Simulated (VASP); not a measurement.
# IF: screened Coulomb integrals of an active space by constrained RPA

IF, molecule in box, 2 atoms in the cell.

| Functional | Screened Coulomb integral, mean over all pairs of target states (eV) | Bare Coulomb integral, mean over all pairs (eV) | Time (s) |
|---|---|---|---|
| LDA | 6.45 | 10.26 | 23 |
| PBE | 6.38 | 10.23 | 25 |
| r2SCAN | 7.02 | 10.30 | 39 |
| PBE0 | 7.43 | 10.20 | 32 |
| HSE06 | 7.08 | 10.21 | 45 |

Limits: the cutoff lies under the usual one of these potentials, so the numbers hold a basis-set error; states of equal energy are mixed arbitrarily, so only means over all pairs are fixed, not single integrals; the molecule sits in a small periodic box, and no larger one was tried.

## Input of the first row

INCAR.step1:
```
SYSTEM = IF
  ENCUT = 420
  PREC = Accurate
  ISMEAR = -1
  SIGMA = 0.02
  LASPH = .True.
  EDIFF = 1E-7
  GGA = CA
  ALGO = Normal
  NELM = 150
  LWAVE = .True.
  LCHARG = .False.
```

INCAR.step2, as INCAR.step1 but for:
```
- ALGO = Normal
- NELM = 150
+ ALGO = Exact
+ NELM = 1
+ NBANDS = 127
+ LOPTICS = .True.
```

INCAR.step3:
```
SYSTEM = IF
  ENCUT = 420
  PREC = Accurate
  ISMEAR = -1
  SIGMA = 0.02
  LASPH = .True.
  GGA = CA
  ALGO = CRPA
  NBANDS = 128
  ENCUTGW = 90
  PRECFOCK = Fast
  LOCALIZED_BASIS = BLOCH
  LWAVE = .False.
  LCHARG = .False.
  NCRPA_BANDS = 6 7 8
  NTARGET_STATES = 6 7 8
```

KPOINTS:
```
k-points
0
Gamma
  1 1 1
```

POSCAR:
```
IF
1.0
    5.0000000000      0.0000000000      0.0000000000
    0.0000000000      5.0000000000      0.0000000000
    0.0000000000      0.0000000000      6.9100000000
F I
1 1
Direct
    0.5000000000      0.5000000000      0.3618119300
    0.5000000000      0.5000000000      0.6381880700
```

Commands (each step's output is kept before the next begins):
```
cat potpaw_LDA.64/F_GW/POTCAR potpaw_LDA.64/I_GW/POTCAR > POTCAR
cp INCAR.step1 INCAR
mpirun -np 4 vasp_std > vasp.out
cp INCAR.step2 INCAR
mpirun -np 4 vasp_std > vasp.out
cp INCAR.step3 INCAR
mpirun -np 4 vasp_std > vasp.out
```

Changes of the last row against the first:
```
(all steps)
- GGA = CA
+ GGA = PE
+ LHFCALC = True
+ HFSCREEN = 0.2
- cat potpaw_LDA.64/F_GW/POTCAR potpaw_LDA.64/I_GW/POTCAR > POTCAR
+ cat potpaw_PBE.64/F_GW/POTCAR potpaw_PBE.64/I_GW/POTCAR > POTCAR
```

VASP 6.6.1 took 23 s on 4 cores (Intel Xeon Platinum 8488C (Sapphire Rapids)), a shared host.
